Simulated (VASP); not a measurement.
Calculation: PBEsol GGA, VASP's PBE PAW potentials (set 64) (plane waves; VASP).

Input for VASP

### POSCAR
```
Cr
1.0
  2.8405671671   0.0000000000   0.0000000000
  0.0000000000   2.8405671671   0.0000000000
  0.0000000000   0.0000000000   2.8405671671
Cr
2
direct
  0.0000000000   0.0000000000   0.0000000000
  0.5000000000   0.5000000000   0.5000000000
```

### KPOINTS
```
Automatic mesh
0
Gamma
13 13 13
0 0 0
```

**INCAR**
```
ALGO = Normal
EDIFF = 1E-7
ENCUT = 520
GGA = PS
ISIF = 2
ISMEAR = 1
LASPH = .TRUE.
LCHARG = .FALSE.
LMAXMIX = 4
LREAL = .FALSE.
LWAVE = .FALSE.
NELM = 100
PREC = Accurate
SIGMA = 0.1
SYSTEM = Cr
```

POTCAR, in this order: Cr_pv (PBE.64 set). Program: vasp_std.

Output

### OSZICAR
```
       N       E                     dE             d eps       ncg     rms          rms(c)
DAV:   1     0.227640615734E+03    0.22764E+03   -0.14209E+04  2688   0.184E+03
DAV:   2    -0.160403580351E+02   -0.24368E+03   -0.24210E+03  2832   0.501E+02
DAV:   3    -0.241245762429E+02   -0.80842E+01   -0.79707E+01  3448   0.104E+02
DAV:   4    -0.242380859879E+02   -0.11351E+00   -0.11348E+00  3256   0.124E+01
DAV:   5    -0.242405647021E+02   -0.24787E-02   -0.24793E-02  3568   0.145E+00    0.198E+01
DAV:   6    -0.205318250747E+02    0.37087E+01   -0.21499E+01  2840   0.559E+01    0.287E+00
DAV:   7    -0.204949164369E+02    0.36909E-01   -0.19594E-01  2904   0.532E+00    0.170E+00
DAV:   8    -0.204685528158E+02    0.26364E-01   -0.24184E-02  3544   0.220E+00    0.179E-01
DAV:   9    -0.204683555106E+02    0.19731E-03   -0.27979E-03  3056   0.596E-01    0.939E-02
DAV:  10    -0.204683894101E+02   -0.33899E-04   -0.14922E-04  3672   0.138E-01    0.657E-02
DAV:  11    -0.204683426954E+02    0.46715E-04   -0.32633E-04  2832   0.216E-01    0.493E-03
DAV:  12    -0.204683428972E+02   -0.20181E-06   -0.28835E-06  3112   0.202E-02    0.137E-03
DAV:  13    -0.204683440062E+02   -0.11090E-05   -0.66021E-08  1776   0.235E-03    0.379E-04
DAV:  14    -0.204683440431E+02   -0.36852E-07   -0.10707E-08  1384   0.973E-04
   1 F= -.20468344E+02 E0= -.20468567E+02  d E =0.667754E-03
```

File OUTCAR:
```
------------------------ aborting loop because EDIFF is reached ----------------------------------------
  FORCE on cell =-STRESS in cart. coord.  units (eV):
  Direction    XX          YY          ZZ          XY          YZ          ZX
  --------------------------------------------------------------------------------------
  Total       -1.1175063     -1.1175063     -1.1175063     -0.0000000     -0.0000000      0.0000000
  in kB      -78.1169688    -78.1169688    -78.1169688     -0.0000000     -0.0000000      0.0000000
  external PRESSURE =     -78.1169688 kB  Pullay stress =       0.0000000 kB
  volume of cell :       22.92
      direct lattice vectors                 reciprocal lattice vectors
     2.840567167  0.000000000  0.000000000     0.352042371  0.000000000  0.000000000
     0.000000000  2.840567167  0.000000000     0.000000000  0.352042371  0.000000000
     0.000000000  0.000000000  2.840567167     0.000000000  0.000000000  0.352042371
 POSITION                                       TOTAL-FORCE (eV/Angst)
 -----------------------------------------------------------------------------------
      0.00000      0.00000      0.00000         0.000000     -0.000000     -0.000000
      1.42028      1.42028      1.42028        -0.000000      0.000000      0.000000
 -----------------------------------------------------------------------------------
    total drift:                                0.000000      0.000000     -0.000000
  FREE ENERGIE OF THE ION-ELECTRON SYSTEM (eV)
  ---------------------------------------------------
  free  energy   TOTEN  =       -20.4683440431 eV

  energy  without entropy=      -20.4690117973  energy(sigma->0) =      -20.46856663
```
(Selected blocks of OUTCAR.)

**OUTCAR**
```
 val. band max:       10.9155195173   @ k =   0.3077   0.0769   0.0000

 cond. band min:      10.9331328626   @ k =   0.3077   0.0769   0.0769


 Fermi energy:        10.9166067496

 k-point     1 :       0.0000    0.0000    0.0000
  band No.  band energies     occupation
      1     -32.2966      2.00000
      2     -32.2966      2.00000
      3     -32.2966      2.00000
      4     -31.6453      2.00000
      5     -31.6453      2.00000
      6     -31.6453      2.00000
      7       3.0244      2.00000
      8       6.5378      2.00000
      9       6.5378      2.00000
     10      10.0094      2.00000
     11      10.0094      2.00000
     12      10.0094      2.00000
     13      12.0546     -0.00000
     14      12.0546     -0.00000
     15      13.4220      0.00000
     16      13.4220      0.00000

 k-point     2 :       0.0769    0.0000    0.0000
  band No.  band energies     occupation
      1     -32.2973      2.00000
      2     -32.2866      2.00000
      3     -32.2866      2.00000
      4     -31.6655      2.00000
      5     -31.6542      2.00000
      6     -31.6542      2.00000
      7       3.1560      2.00000
      8       6.6058      2.00000
      9       6.6141      2.00000
     10      10.0032      2.00000
     11      10.0032      2.00000
     12      10.0540      2.00000
     13      11.9613     -0.00000
     14      12.0901     -0.00000
     15      13.2484      0.00000
     16      13.2484      0.00000

 k-point     3 :       0.1538    0.0000    0.0000
  band No.  band energies     occupation
      1     -32.2976      2.00000
      2     -32.2572      2.00000
      3     -32.2572      2.00000
      4     -31.7228      2.00000
      5     -31.6803      2.00000
      6     -31.6803      2.00000
      7       3.5413      2.00000
      8       6.8074      2.00000
      9       6.8234      2.00000
     10       9.9922      2.00000
     11       9.9922      2.00000
     12      10.1859      2.00000
     13      11.6888     -0.00000
...
```

The crystal is bcc Cr, run without magnetic order in the two-atom cubic cell that could hold antiferromagnetic order. This cell is one point of a volume scan, at 1.03 of the reference volume. The run is not spin-polarised, so no magnetic state was tried.
